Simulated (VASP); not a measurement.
OSZICAR of a VASP run on K2S (antifluorite):

### OSZICAR
```
       N       E                     dE             d eps       ncg     rms          rms(c)
DAV:   1     0.151195450259E+03    0.15120E+03   -0.11060E+04   320   0.127E+03
DAV:   2     0.101434880804E+01   -0.15018E+03   -0.14843E+03   376   0.336E+02
DAV:   3    -0.101122082871E+02   -0.11127E+02   -0.11108E+02   608   0.731E+01
DAV:   4    -0.103522301906E+02   -0.24002E+00   -0.23997E+00   456   0.100E+01
DAV:   5    -0.103648118159E+02   -0.12582E-01   -0.12582E-01   536   0.138E+00    0.501E+00
DAV:   6    -0.892841435639E+01    0.14364E+01   -0.43101E+00   424   0.849E+00    0.424E+00
DAV:   7    -0.885179888320E+01    0.76615E-01   -0.11832E+00   408   0.396E+00    0.352E+00
DAV:   8    -0.888246711303E+01   -0.30668E-01   -0.22111E-01   368   0.202E+00    0.476E-01
DAV:   9    -0.888492526611E+01   -0.24582E-02   -0.61176E-02   440   0.957E-01    0.569E-01
DAV:  10    -0.889457716202E+01   -0.96519E-02   -0.13634E-02   320   0.551E-01    0.167E-01
DAV:  11    -0.889591345175E+01   -0.13363E-02   -0.39679E-03   424   0.247E-01    0.493E-02
DAV:  12    -0.889662955685E+01   -0.71611E-03   -0.30719E-03   328   0.206E-01    0.783E-02
DAV:  13    -0.889661428690E+01    0.15270E-04   -0.20476E-04   464   0.485E-02    0.205E-02
DAV:  14    -0.889661936146E+01   -0.50746E-05   -0.23973E-05   304   0.200E-02    0.680E-03
DAV:  15    -0.889662113437E+01   -0.17729E-05   -0.37418E-06   328   0.908E-03    0.440E-03
DAV:  16    -0.889662183615E+01   -0.70178E-06   -0.19583E-06   272   0.585E-03
   1 F= -.88966218E+01 E0= -.88966218E+01  d E =-.889662E+01
```

### Question
Which electronic solver shows in the log?

### Answer
It is blocked Davidson (ALGO = Normal, or the opening steps of other solvers). The INCAR had ALGO = Normal.

### Question
Can the final energy be trusted as converged?

### Answer
The run converged. It stopped with EDIFF = 1E-6, NELM = 100, NSW = 60 and EDIFFG = -0.02 after 1 ionic step (revPBE GGA, plane waves, VASP's PBE PAW potentials (set 64)).

The compound is K2S in the antifluorite structure. It was relaxed first, which changed the volume by +8 %. The start is the result of an earlier pass.
